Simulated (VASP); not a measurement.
Write the native input for VASP 6.6.1 that does the following.

| Quantity | Value |
| --- | --- |
| Task | single point |
| Functional | r2SCAN |
| Potentials or basis | VASP PAW PBE potentials, release 64 (Co, F, O) |
| Cutoff | 520 eV |
| k mesh | 7 × 7 × 7 |
| Occupations | fermi-dirac, width 0.1 eV |
| Spin | no spin polarisation |
| Dipole correction | no |
| Further INCAR settings | ALGO = Normal; EDIFF = 1e-07 |

The system is CoO3F.

```xyz
10
Lattice="4.5944 0.0000 0.0000 -2.2972 3.9789 0.0000 -2.2972 1.3263 5.0015" Properties=species:S:1:pos:R:3 pbc="T T T"
Co    0.0000    0.0000    0.0000
Co    0.0000    2.6526    2.5007
F    -2.2972    3.9789    3.7511
F     2.2972    1.3263    1.2504
O    -1.0273    3.9789    3.7511
O    -0.6349    1.0998    3.7511
O     1.6623    2.8791    3.7511
O     1.0273    1.3263    1.2504
O     0.6349    4.2054    1.2504
O    -1.6623    2.4261    1.2504
```

The cell was built by a generator and needn't be a form met in nature.

The input as run:

POSCAR

```
CoO3F
1.0
    4.5944164700      0.0000000000      0.0000000000
   -2.2972082300      3.9788831600      0.0000000000
   -2.2972082300      1.3262940500      5.0014912600
Co F O
2 2 6
Direct
    0.0000000000      0.0000000000      0.0000000000
    0.5000000000      0.5000000000      0.5000000000
    0.2500000000      0.7500000000      0.7500000000
    0.7500000000      0.2500000000      0.2500000000
    0.5264000000      0.7500000000      0.7500000000
    0.2500000000      0.0264000000      0.7500000000
    0.9736000000      0.4736000000      0.7500000000
    0.4736000000      0.2500000000      0.2500000000
    0.7500000000      0.9736000000      0.2500000000
    0.0264000000      0.5264000000      0.2500000000
```

INCAR.step1

```
SYSTEM = CoO3F
PREC = Accurate
ENCUT = 520
ISMEAR = -5
SIGMA = 0.1
LREAL = .False.
LASPH = .True.
NELM = 100
LMAXMIX = 4
GGA = PE
ALGO = Normal
EDIFF = 1E-4
LWAVE = .True.
LCHARG = .False.
```

INCAR.step2

```
SYSTEM = CoO3F
PREC = Accurate
ENCUT = 520
EDIFF = 1E-7
ISMEAR = -1
SIGMA = 0.1
LREAL = .False.
LASPH = .True.
NELM = 100
ALGO = Normal
ISIF = 2
LWAVE = .False.
LCHARG = .False.
LMAXMIX = 4
METAGGA = R2SCAN
LMIXTAU = .True.
LORBIT = 11
ISTART = 1
```

KPOINTS

```
regular mesh
0
Gamma
  7 7 7
  0 0 0
```

Potentials or basis: VASP PAW PBE potentials, release 64 (Co, F, O).

Run with:

```sh
$ cat potpaw_PBE.64/Co/POTCAR potpaw_PBE.64/F/POTCAR potpaw_PBE.64/O/POTCAR > POTCAR
$ cp INCAR.step1 INCAR
$ mpirun -np 1 vasp_std > vasp.out
$ cp INCAR.step2 INCAR
$ mpirun -np 1 vasp_std > vasp.out
```

Results of the run:

| Property | Result |
| --- | --- |
| Pressure | 67.2 GPa |
| Largest force | 18.330 eV/Å |
| Band gap on the k mesh | none (metal or under the smearing width) |
| Valence electrons inside the program's atomic spheres | Co 7.92; F 6.17; O 5.03 |

Caveat: the pressure on the cell as given is tens of GPa; the PAW data sets were made with another functional, which shifts forces and pressure a little; the run has no spin polarisation; semilocal functionals often make such compounds metallic where correlation or magnetic order opens a gap, which also shifts bond lengths.

Run time: 9.6 min on 1 thread of AMD EPYC 9R45 (Zen 5), on a shared host, peak memory 0.28 GiB.
